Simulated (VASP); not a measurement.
A convergence study with VASP on SiO$_{2}$ (space group no. 136 when undisturbed): a few settings are varied, all else stays as given below, so the limit is that of these other settings. One atom is moved off its site, so that forces are finite.

```xyz
6
Lattice="4.1925 0.0000 0.0000 0.0000 4.1925 0.0000 0.0000 0.0000 2.6780" Properties=species:S:1:pos:R:3 pbc="T T T"
Si     0.0000     0.0000     0.0500
Si     2.0963     2.0963     1.3390
O      1.2829     1.2829     0.0000
O      3.3792     0.8134     1.3390
O      0.8134     3.3792     1.3390
O      2.9096     2.9096     0.0000
```

All values below come from PBE GGA, VASP's PBE PAW potentials (set 64) (plane waves; VASP 6.6.1). The last row used: 400 eV cut-off, 6×6×9 Γ-centred mesh, Fermi-Dirac smearing of 0.020 eV, potentials Si O.

Gaps are read on the run's mesh, which can miss a band edge.

| setting | E (eV/atom) | pressure (GPa) | largest force (eV/Å) | gap on the mesh (eV) | irreducible k-points |
|---|---|---|---|---|---|
| EDIFF = 1E-01 | ___ | ___ | ___ | ___ | 65 |
| EDIFF = 1E-02 | -7.7215 | 0.04 | 1.152 | 5.386 | 65 |
| EDIFF = 1E-03 | -7.7215 | -1.16 | 1.154 | 5.381 | 65 |
| EDIFF = 1E-04 | -7.7215 | -0.90 | 1.153 | 5.385 | 65 |
| EDIFF = 1E-05 | -7.7215 | -0.79 | 1.152 | 5.386 | 65 |
| EDIFF = 1E-06 | -7.7215 | ___ | 1.152 | 5.386 | 65 |
| EDIFF = 1E-07 | -7.7215 | -0.82 | 1.152 | 5.385 | 65 |
| EDIFF = 1E-08 | -7.7215 | -0.82 | 1.152 | 5.385 | 65 |
| EDIFF = 1E-10 | -7.7215 | -0.82 | 1.152 | 5.385 | 65 |
| EDIFF = 1E-12 | -7.7215 | -0.82 | 1.152 | 5.385 | 65 |

Task: Complete the blanks.

Result: 
- EDIFF = 1E-01, E (eV/atom): -7.7183
- EDIFF = 1E-01, pressure (GPa): -4.03
- EDIFF = 1E-01, largest force (eV/Å): 1.141
- EDIFF = 1E-01, gap on the mesh (eV): 5.349
- EDIFF = 1E-06, pressure (GPa): -0.81

Left out are rungs that failed or repeat a setting and relaxations that didn't move; long series are thinned to 24 rows.

The structure is a typed SiO2 crystal (space group no. 136). The cell was not relaxed at this level, it is distorted from the ideal structure.
